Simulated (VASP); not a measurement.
Method: PBE GGA, VASP's PBE PAW potentials (set 64) (plane waves; VASP).

VASP ran on this input.

INCAR:
```
SYSTEM = Sn
PREC = Accurate
ENCUT = 480
EDIFF = 1E-7
NELM = 100
ALGO = Normal
LREAL = .FALSE.
LASPH = .TRUE.
ISMEAR = 1
SIGMA = 0.1
GGA = PE
LMAXMIX = 4
LWAVE = .FALSE.
LCHARG = .FALSE.
ISIF = 2
```

File POSCAR:
```
Sn
1
   -0.0000000000     3.3262222738     3.3262222738
    3.3262222738     0.0000000000     3.3262222738
    3.3262222738     3.3262222738     0.0000000000
Sn
2
Direct
  0.0000000000   0.0000000000   0.0000000000
  0.2500000000   0.2500000000   0.2500000000
```

File KPOINTS:
```
Automatic mesh
0
Gamma
10 10 10
0 0 0
```

POTCAR, in this order: Sn_d (PBE.64 set). Program: vasp_std.

The run wrote:

**OSZICAR**
```
       N       E                     dE             d eps       ncg     rms          rms(c)
DAV:   1     0.199926403900E+03    0.19993E+03   -0.14446E+04  1694   0.204E+03
DAV:   2     0.109649979031E+02   -0.18896E+03   -0.18685E+03  1692   0.419E+02
DAV:   3    -0.712104495797E+01   -0.18086E+02   -0.17967E+02  1886   0.141E+02
DAV:   4    -0.771054674667E+01   -0.58950E+00   -0.58842E+00  1894   0.279E+01
DAV:   5    -0.773432818013E+01   -0.23781E-01   -0.23780E-01  2296   0.516E+00    0.290E+00
DAV:   6    -0.770342031337E+01    0.30908E-01   -0.27660E-02  2040   0.235E+00    0.170E+00
DAV:   7    -0.768853073062E+01    0.14890E-01   -0.43287E-02  1800   0.242E+00    0.163E-01
DAV:   8    -0.769015720730E+01   -0.16265E-02   -0.50134E-03  1804   0.918E-01    0.586E-02
DAV:   9    -0.769060161756E+01   -0.44441E-03   -0.64061E-04  2086   0.157E-01    0.155E-02
DAV:  10    -0.769061645222E+01   -0.14835E-04   -0.38836E-05  1966   0.629E-02    0.560E-03
DAV:  11    -0.769062126993E+01   -0.48177E-05   -0.86396E-06  1754   0.178E-02    0.144E-03
DAV:  12    -0.769062143690E+01   -0.16697E-06   -0.17962E-07  1452   0.338E-03    0.510E-04
DAV:  13    -0.769062139415E+01    0.42757E-07   -0.51745E-08  1304   0.176E-03
   1 F= -.76906214E+01 E0= -.76904137E+01  d E =-.623209E-03
```

File OUTCAR:
```
------------------------ aborting loop because EDIFF is reached ----------------------------------------
  FORCE on cell =-STRESS in cart. coord.  units (eV):
  Direction    XX          YY          ZZ          XY          YZ          ZX
  --------------------------------------------------------------------------------------
  Total        0.0147361      0.0147361      0.0147361      0.0000000      0.0000000      0.0000000
  in kB        0.3207810      0.3207810      0.3207810      0.0000000      0.0000000      0.0000000
  external PRESSURE =       0.3207810 kB  Pullay stress =       0.0000000 kB
  volume of cell :       73.60
      direct lattice vectors                 reciprocal lattice vectors
     0.000000000  3.326222274  3.326222274    -0.150320682  0.150320682  0.150320682
     3.326222274  0.000000000  3.326222274     0.150320682 -0.150320682  0.150320682
     3.326222274  3.326222274  0.000000000     0.150320682  0.150320682 -0.150320682
 POSITION                                       TOTAL-FORCE (eV/Angst)
 -----------------------------------------------------------------------------------
      0.00000      0.00000      0.00000        -0.000000     -0.000000     -0.000000
      1.66311      1.66311      1.66311         0.000000      0.000000      0.000000
 -----------------------------------------------------------------------------------
    total drift:                                0.000000      0.000000      0.000000
  FREE ENERGIE OF THE ION-ELECTRON SYSTEM (eV)
  ---------------------------------------------------
  free  energy   TOTEN  =        -7.6906213941 eV

  energy  without entropy=       -7.6899981849  energy(sigma->0) =       -7.69041366
```
(Selected blocks of OUTCAR.)

The compound is Sn in the diamond structure, grey tin, stable below 13 °C. It was relaxed first, which changed the volume by +8 %.
